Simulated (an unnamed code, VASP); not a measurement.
One structure in several programs: NiSb (P6_3/mmc, 4 atoms in the cell)

Self-consistent single point.

```xyz
4
Lattice="1.9784 -3.4266 0.0000 1.9784 3.4266 0.0000 0.0000 0.0000 5.1649" Properties=species:S:1:pos:R:3 pbc="T T T"
Ni     0.0000     0.0000     2.5824
Ni     0.0000     0.0000     0.0000
Sb     1.9784     1.1422     1.2912
Sb     1.9784    -1.1422     3.8737
```

Shared settings, as the unnamed code writes them: kpoints.mp_grid.grid = 8 8 5; magnetization.spin_orbit = true; scf.occupations.method = gaussian; scf.occupations.width = 0.2 eV. Potentials and cutoffs stand in the table.

```csv
code,model,pressure (GPa),cutoff
VASP,"PBE, spin-orbit coupling, VASP's PBE PAW potentials (set 64)",0.86,300 eV
unnamed code,"PBE with spin-orbit coupling, default PAW files",0.99,default
```

The spread over the programs that give each value: pressure within 0.13 GPa.

The unnamed code's pressure is given at a fixed set of plane waves, as the other plane-wave codes print theirs; with its correction for the finite basis it is 1.06 GPa.

VASP's run is marked for a possible Pulay error in its stress at this cutoff; no cutoff test was made.

The starting cell has typed, rounded lattice constants, without a prior relaxation at this level. Its lattice was rescaled by a random factor within 2.5 % of one.

Left out of this page: SIESTA (not drawn, or without a comparable value).

Keys are those of the unnamed code.
